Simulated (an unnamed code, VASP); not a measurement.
**One calculation of CoC2Se2N2, two programs**

```
Co C N Se
1.0
    -3.86426    0.00000    0.00000
    -0.19074    6.28875    0.00000
     0.00000    0.00000  -13.12262
Co C N Se
1 2 2 2
Direct
  0.06517 0.97848 0.95381
  0.59672 0.06952 0.74077
  0.08244 0.64151 0.76533
  0.60407 0.98203 0.66572
  0.07514 0.73945 0.84465
  0.56786 0.19419 0.85803
  0.10447 0.52331 0.64889
```

The cell was built by a generator and needn't be a form met in nature.

Alike in both runs: task single point; functional LDA; k mesh 5 × 3 × 1; collinear spin.

```csv
,VASP,unnamed code
version,VASP 6.6.1,unnamed code
potentials or method,"VASP PAW LDA potentials, release 64 (Co, C, N, Se)",PAW plane waves
plane-wave cutoff (eV),520,420
occupations,"fermi-dirac, width 0.1 eV",fermi-dirac
valence electrons in the cell,39,67
```

|  | VASP | unnamed code | unnamed code less VASP |
| --- | --- | --- | --- |
| gap on the k mesh at the Fermi level (eV) | none | none | - |
| rms of the force components (eV/Å) | 1.880 | 1.784 | -0.0960 |
| net moment per atom (μB) | 0.38 | 0.39 | +0.004 |
| size of the moment on the site where the two differ most (μB) | 2.08 | 1.98 | -0.109 |

Site moments also hang on the region over which each program counts them. A gap of «none» marks a metal or a gap that the smearing closes. The two sets of potentials don't hold the same shells in valence. The unnamed code warned: «stability_check_not_made».

Caveats: the standard files for N, O and F lose accuracy on very short bonds. With open d or f shells a metallic result of LDA can be an artefact of self-interaction; +U or a hybrid may open a gap.
